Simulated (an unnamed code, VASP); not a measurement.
AgB: VASP beside the unnamed code

File INCAR:

```
PREC     = Accurate       # precision mode
ENCUT    = 600            # plane-wave cutoff, eV
EDIFF    = 1E-7           # SCF threshold, eV
ISMEAR   = -1             # smearing method
SIGMA    = 0.1            # smearing width, eV
LREAL    = False          # projectors in reciprocal space
LASPH    = True           # aspherical terms in the spheres
NELM     = 60             # most SCF steps
ALGO     = Normal         # electronic algorithm
ISIF     = 3              # what is computed and relaxed
LWAVE    = False          # write WAVECAR
LCHARG   = False          # write CHGCAR
GGA      = PE             # functional
IBRION   = 2              # ionic algorithm
NSW      = 60             # ionic steps
EDIFFG   = -0.01          # ionic threshold
```

KPOINTS

```
Automatic mesh
0
Gamma
  6 6 6
```

File POSCAR:

```
AgB
1.0
    2.9400160000      0.0000000000      0.0000000000
    0.0000000000      2.9400160000      0.0000000000
    0.0000000000      0.0000000000      2.9400160000
Ag B
1 1
Direct
    0.0000000000      0.0000000000      0.0000000000
    0.5000000000      0.5000000000      0.5000000000
```

Input for the unnamed code:

```yaml
crystal:
  lattice:
    - [2.940016, 0.0, 0.0]
    - [0.0, 2.940016, 0.0]
    - [0.0, 0.0, 2.940016]
  atoms:
    - { symbol: Ag, position: [0.0, 0.0, 0.0] }
    - { symbol: B, position: [0.5, 0.5, 0.5] }
  symmetry: { tolerance: 0.0003 }
kpoints:
  mp_grid: { grid: [6, 6, 6], shift: [0, 0, 0] }
magnetization:
  spin_polarized: false
scf:
  occupations: { method: fermi_dirac }
  n_extra_bands: 2
hamiltonian:
  pseudopotentials: { kind: paw }
  xc: pbe
basis:
  ecutwfc: 420
output:
  forces: true
  stress: true
  eigenvalues: true
relax:
  max_steps: 40
  cell: {}
```

The cell was built by a generator and needn't be a form met in nature.

Alike in both runs: task relaxation of cell and atoms; functional PBE; k mesh 6 × 6 × 6; no spin polarisation.

```csv
,VASP,unnamed code
version,VASP 6.6.1,unnamed code
potentials or method,"VASP PAW PBE potentials, release 64 (Ag, B)",PAW plane waves
plane-wave cutoff (eV),600,420
occupations,"fermi-dirac, width 0.1 eV",fermi-dirac
valence electrons in the cell,14,22
```

The unnamed code gave:

```
gap on the k mesh at the Fermi level, each at its own relaxed structure (eV) : none
relaxed volume (Å³/atom)                                                     : 12.31
relaxed cell length with the largest relative difference (Å)                 : 2.909
energy change over the relaxation (meV/atom)                                 : -4
```

Q: Which values does VASP return?

A: gap on the k mesh at the Fermi level, each at its own relaxed structure (eV): none; relaxed volume (Å³/atom): 12.29; relaxed cell length with the largest relative difference (Å): 2.908; energy change over the relaxation (meV/atom): -5.

A gap of «none» marks a metal or a gap that the smearing closes. The two sets of potentials don't hold the same shells in valence.
